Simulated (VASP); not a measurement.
# ZrCu (F-43m) in VASP: a series of runs

Runs on ZrCu. Level: PBE. Tasks: relaxation of cell and atoms.

Everything below comes from runs of VASP 6.6.1. Logs are shortened: lines on timing, memory, paths and dates and some standing lists are left out, and cuts for length are marked.

### Step 1. The crystal as given

It takes space group F-43m (No. 216, cubic). The conventional cell has a = 5.832 Å, b = 5.832 Å, c = 5.832 Å, α = 90.00°, β = 90.00°, γ = 90.00°. Zr (site symmetry -43m) has 4 Cu at 2.53 Å as nearest neighbours. Cu (site symmetry -43m) is surrounded by 4 Zr at 2.53 Å.

The cell was built by a generator and needn't be a form met in nature.

### Step 2. Relaxation of cell and atoms, PBE

INCAR reads:

```
PREC = Accurate
ENCUT = 600
EDIFF = 1E-6
ISMEAR = -1
SIGMA = 0.05
LREAL = F
LASPH = T
NELM = 100
ALGO = Normal
ISIF = 3
LWAVE = F
LCHARG = F
GGA = PE
IBRION = 2
NSW = 60
EDIFFG = -0.01
```

KPOINTS reads:

```
regular mesh
0
Gamma
  6 6 6
```

POSCAR reads:

```
ZrCu
1.0
    0.0000000000      2.9159500000      2.9159500000
    2.9159500000      0.0000000000      2.9159500000
    2.9159500000      2.9159500000      0.0000000000
Zr Cu
1 1
Direct
    0.0000000000      0.0000000000      0.0000000000
    0.2500000000      0.2500000000      0.2500000000
```

Potentials or basis: VASP PAW PBE potentials, release 64 (Zr_sv, Cu).

On the command line:

```bash
> cat potpaw_PBE.64/Zr_sv/POTCAR potpaw_PBE.64/Cu/POTCAR > POTCAR
> mpirun -np 1 vasp_std > vasp.out
```

OUTCAR:

```text
PREC = Accurate
   ENCUT = 600
   EDIFF = 1E-6
   ISMEAR = -1
   LREAL = F
   LASPH = T
   NELM = 100
   ISIF = 3
   GGA = PE
   IBRION = 2
   NSW = 60
   EDIFFG = -0.01

 ion  position               nearest neighbor table
   1  0.000  0.000  0.000-   2 2.53   2 2.53   2 2.53   2 2.53
   2  0.250  0.250  0.250-   1 2.53   1 2.53   1 2.53   1 2.53

  LATTYP: Found a face centered cubic cell.
 ALAT       =     5.8319000000

  Lattice vectors:

 A1 = (   0.0000000000,   2.9159500000,   2.9159500000)
 A2 = (   2.9159500000,   0.0000000000,   2.9159500000)
 A3 = (   2.9159500000,   2.9159500000,   0.0000000000)

Analysis of symmetry for initial positions (statically):
=====================================================================
 Subroutine PRICEL returns:
 Original cell was already a primitive cell.

 Routine SETGRP: Setting up the symmetry group for a
 face centered cubic supercell.

 Subroutine GETGRP returns: Found 24 space group operations
 (whereof 24 operations were pure point group operations)
 out of a pool of 48 trial point group operations.

The static configuration has the point symmetry T_d .

Analysis of symmetry for dynamics (positions and initial velocities):
=====================================================================
 Subroutine PRICEL returns:
 Original cell was already a primitive cell.

 Routine SETGRP: Setting up the symmetry group for a
 face centered cubic supercell.

 Subroutine GETGRP returns: Found 24 space group operations
 (whereof 24 operations were pure point group operations)
 out of a pool of 48 trial point group operations.

The dynamic configuration has the point symmetry T_d .

 Subroutine INISYM returns: Found 24 space group operations
 (whereof 24 operations are pure point group operations),
 and found     1 'primitive' translations

----------------------------------------------------------------------------------------

                                     Primitive cell

  volume of cell :      49.5873

  direct lattice vectors                    reciprocal lattice vectors
     0.000000000  2.915950000  2.915950000    -0.171470704  0.171470704  0.171470704
     2.915950000  0.000000000  2.915950000     0.171470704 -0.171470704  0.171470704
     2.915950000  2.915950000  0.000000000     0.171470704  0.171470704 -0.171470704

  length of vectors
     4.123776037  4.123776037  4.123776037     0.296995972  0.296995972  0.296995972

  position of ions in fractional coordinates (direct lattice)
     0.000000000  0.000000000  0.000000000
     0.250000000  0.250000000  0.250000000

  ion indices of the primitive-cell ions
   primitive index   ion index
                 1           1
                 2           2

----------------------------------------------------------------------------------------

 KPOINTS: regular mesh

Automatic generation of k-mesh.
 Grid dimensions read from file:
 generate k-points for:    6    6    6

 Generating k-lattice:

  Cartesian coordinates                     Fractional coordinates (reciprocal lattice)
    -0.028578451  0.028578451  0.028578451     0.166666667  0.000000000  0.000000000
     0.028578451 -0.028578451  0.028578451     0.000000000  0.166666667  0.000000000
     0.028578451  0.028578451 -0.028578451     0.000000000  0.000000000  0.166666667

  Length of vectors
     0.049499329  0.049499329  0.049499329

  Shift w.r.t. Gamma in fractional coordinates (k-lattice)
     0.000000000  0.000000000  0.000000000

 Subroutine IBZKPT returns following result:
 ===========================================

 Found     16 irreducible k-points:

[... 49 lines left out ...]
   EMIN   =  10.00;   EMAX   =-10.00  energy-range for DOS
   EFERMI =   0.00;   METHOD = LEGACY
   ISMEAR =    -1;   SIGMA  =   0.05  broadening in eV -4-tet -1-fermi 0-gaus
   EFERMI_NEDOS =   21; number of points for ismear=-14 and -15
   IALGO  =     38    algorithm
   IMIX   =      4    mixing-type and parameters
     AMIX     =   0.40;   BMIX     =  1.00
     AMIX_MAG =   1.60;   BMIX_MAG =  1.00
  volume/ion in A,a.u.               =      24.79       167.32
  Fermi-wavevector in a.u.,A,eV,Ry     =   1.267245  2.394746 21.849742  1.605911
  Thomas-Fermi vector in A             =   2.400403
   LORBIT       =      0    0 simple, 1 ext, 2 COOP (PROOUT), +10 PAW based schemes
   GGA     = PE    functional components
   LHFCALC =     F    Hartree Fock is set to
   AEXX    =    0.0000 exact exchange contribution
   IVDW    =     0    specifies the selected vdW correction
   LEPSILON=     F    determine dielectric tensor
   LRPA    =     F    only Hartree local field effects (RPA)
 conjugate gradient relaxation of ions
 non-spin polarized calculation
  energy-cutoff  :      600.00
  volume of cell :       49.59
 maximum number of plane-waves:      1676
 NGX is ok and might be reduce to    36
   NGX = 17   NGY = 17   NGZ = 17

--------------------------------------- Ionic step        1  -------------------------------------------

 number of electron      23.0000007 magnetization

 Free energy of the ion-electron system (eV)
  ---------------------------------------------------
  ext. energy  EPLUGINS =         0.00000000
  ---------------------------------------------------
  free energy    TOTEN  =       -10.23337988 eV

  energy without entropy =      -10.19976063  energy(sigma->0) =      -10.21657026

------------------------ aborting loop because EDIFF is reached ----------------------------------------

  FORCE on cell =-STRESS in cart. coord.  units (eV):
  Direction    XX          YY          ZZ          XY          YZ          ZX
  --------------------------------------------------------------------------------------
  -------------------------------------------------------------------------------------
  Total        0.0299435      0.0299435      0.0299435      0.0000000      0.0000000     -0.0000000
  in kB        0.9674813      0.9674813      0.9674813      0.0000000      0.0000000     -0.0000000
  external PRESSURE =       0.9674813 kB  Pullay stress =       0.0000000 kB

 VOLUME and BASIS-vectors are now :
 -----------------------------------------------------------------------------
  energy-cutoff  :      600.00
  volume of cell :       49.59
      direct lattice vectors                 reciprocal lattice vectors
     0.000000000  2.915950000  2.915950000    -0.171470704  0.171470704  0.171470704
     2.915950000  0.000000000  2.915950000     0.171470704 -0.171470704  0.171470704
     2.915950000  2.915950000  0.000000000     0.171470704  0.171470704 -0.171470704

 POSITION                                       TOTAL-FORCE (eV/Angst)
 -----------------------------------------------------------------------------------
      0.00000      0.00000      0.00000         0.000000      0.000000      0.000000
      1.45798      1.45798      1.45798        -0.000000     -0.000000     -0.000000
 -----------------------------------------------------------------------------------
    total drift:                                0.000000      0.000000      0.000000

  FREE ENERGIE OF THE ION-ELECTRON SYSTEM (eV)
  ---------------------------------------------------
  free  energy   TOTEN  =       -10.2333798779 eV

  energy  without entropy=      -10.1997606345  energy(sigma->0) =      -10.21657026

--------------------------------------- Ionic step        2  -------------------------------------------

 number of electron      23.0000007 magnetization

 Free energy of the ion-electron system (eV)
  ---------------------------------------------------
  ext. energy  EPLUGINS =         0.00000000
  ---------------------------------------------------
  free energy    TOTEN  =       -10.23341892 eV

  energy without entropy =      -10.19976047  energy(sigma->0) =      -10.21658969

 E-fermi :   5.0602     XC(G=0):  -9.7811

 val. band max:        5.0563888461   @ k =   0.5000   0.1667   0.0000
 cond. band min:       5.0733957378   @ k =  -0.1667   0.1667   0.0000
 fundamental gap:      0.0170068917
 Fermi energy:         5.0601544947

 k-point     1 :       0.0000    0.0000    0.0000
  band No.  band energies     occupation
      1     -44.4782      2.00000
      2     -22.4638      2.00000
      3     -22.4638      2.00000
      4     -22.4638      2.00000
      5      -0.6381      2.00000
      6       1.1588      2.00000
      7       1.1588      2.00000
      8       1.2773      2.00000
      9       1.2773      2.00000
     10       1.2773      2.00000
     11       4.8677      1.95828
     12       4.8677      1.95828
     13       4.8677      1.95828
     14       6.9990      0.00000
[... 257 lines left out ...]
      2     -22.5226      2.00000
      3     -22.4986      2.00000
      4     -22.4877      2.00000
      5       0.9487      2.00000
      6       0.9515      2.00000
      7       1.2521      2.00000
      8       1.3175      2.00000
      9       1.4178      2.00000
     10       2.5006      2.00000
     11       3.7175      2.00000
     12       5.6668      0.00001
     13       5.7013      0.00001
     14       7.4389      0.00000
     15       7.4417      0.00000

------------------------ aborting loop because EDIFF is reached ----------------------------------------

  FORCE on cell =-STRESS in cart. coord.  units (eV):
  Direction    XX          YY          ZZ          XY          YZ          ZX
  --------------------------------------------------------------------------------------
  -------------------------------------------------------------------------------------
  Total        0.0044916      0.0044916      0.0044916     -0.0000000      0.0000000     -0.0000000
  in kB        0.1448118      0.1448118      0.1448118     -0.0000000      0.0000000     -0.0000000
  external PRESSURE =       0.1448118 kB  Pullay stress =       0.0000000 kB

 VOLUME and BASIS-vectors are now :
 -----------------------------------------------------------------------------
  energy-cutoff  :      600.00
  volume of cell :       49.69
      direct lattice vectors                 reciprocal lattice vectors
    -0.000000000  2.918056122  2.918056122    -0.171346944  0.171346944  0.171346944
     2.918056122  0.000000000  2.918056122     0.171346944 -0.171346944  0.171346944
     2.918056122  2.918056122  0.000000000     0.171346944  0.171346944 -0.171346944

 POSITION                                       TOTAL-FORCE (eV/Angst)
 -----------------------------------------------------------------------------------
      0.00000      0.00000      0.00000         0.000000      0.000000      0.000000
      1.45903      1.45903      1.45903        -0.000000     -0.000000     -0.000000
 -----------------------------------------------------------------------------------
    total drift:                                0.000001      0.000001      0.000000

  FREE ENERGIE OF THE ION-ELECTRON SYSTEM (eV)
  ---------------------------------------------------
  free  energy   TOTEN  =       -10.2334189170 eV

  energy  without entropy=      -10.1997604730  energy(sigma->0) =      -10.21658969

 reached required accuracy - stopping structural energy minimisation
```

Run time: 30 s. Hardware: 1 thread of Intel Xeon Platinum 8488C (Sapphire Rapids), shared host; peak memory 0.21 GiB.

Results:

```yaml
Free_energy: -10.2334 eV
Relaxed_volume: 24.85 Å³/atom
Relaxed_cell: a = 4.127 Å, b = 4.127 Å, c = 4.127 Å, α = 60.00°, β = 60.00°, γ = 60.00°
Space_group_after_relaxing_to_0.05_Å: F-43m (No. 216)
Energy_gained_by_relaxing: 0.0 meV/atom
Ionic_steps: 2
Pressure_after_relaxing: 0.0 GPa
Band_gap_on_the_k_mesh: none (metal or under the smearing width)
```

Final structure:
```
Zr Cu
1.0
     0.00000    2.91806    2.91806
     2.91806    0.00000    2.91806
     2.91806    2.91806    0.00000
Zr Cu
1 1
Direct
  0.00000 0.00000 0.00000
  0.25000 0.25000 0.25000
```

Levels at points of the mesh, in eV from the Fermi level:
```
           k point  band 7  band 8  band 9  band 10  band 11  band 12  band 13  band 14  band 15
(0.00, 0.00, 0.00)   -3.90   -3.78   -3.78    -3.78    -0.19    -0.19    -0.19     1.94     1.94
(0.50, 0.00, 0.00)   -3.84   -3.83   -3.83    -3.51    -1.20     0.18     0.18     2.25     2.25
(0.50, 0.50, 0.00)   -3.84   -3.84   -3.63    -2.51    -1.87     0.78     2.03     2.03     2.03
```

### Step 3. Relaxation of cell and atoms, PBE, spin-orbit coupling, no magnetisation

INCAR: that of step 2 with these lines changed.

```diff
@@ -12,2 +12,7 @@
 LCHARG = F
+MAGMOM = 0 0 0 0 0 0
+LORBIT = 11
+LSORBIT = T
+GGA_COMPAT = F
+LMAXMIX = 4
 GGA = PE
```

KPOINTS is that of step 2.

POSCAR is that of step 2.

Potentials or basis: VASP PAW PBE potentials, release 64 (Zr_sv, Cu).

On the command line:

```bash
> cat potpaw_PBE.64/Zr_sv/POTCAR potpaw_PBE.64/Cu/POTCAR > POTCAR
> mpirun -np 1 vasp_ncl > vasp.out
```

Run time: 4.9 min. Hardware: 1 thread of Intel Xeon Platinum 8488C (Sapphire Rapids), shared host; peak memory 0.41 GiB.

It converged, with:

- Free energy: -10.3126 eV
- Relaxed volume: 24.86 Å³/atom
- Relaxed cell: a = 4.127 Å, b = 4.127 Å, c = 4.127 Å, α = 60.00°, β = 60.00°, γ = 60.00°
- Space group after relaxing (to 0.05 Å): F-43m (No. 216)
- Energy gained by relaxing: 0.0 meV/atom
- Ionic steps: 4
- Pressure after relaxing: 0.0 GPa
- Valence electrons inside the program's atomic spheres: Zr 9.71; Cu 10.10

Final structure:
```
Zr Cu
1.0
     0.00000    2.91844    2.91844
     2.91844    0.00000    2.91844
     2.91844    2.91844    0.00000
Zr Cu
1 1
Direct
  0.00000 0.00000 0.00000
  0.25000 0.25000 0.25000
```
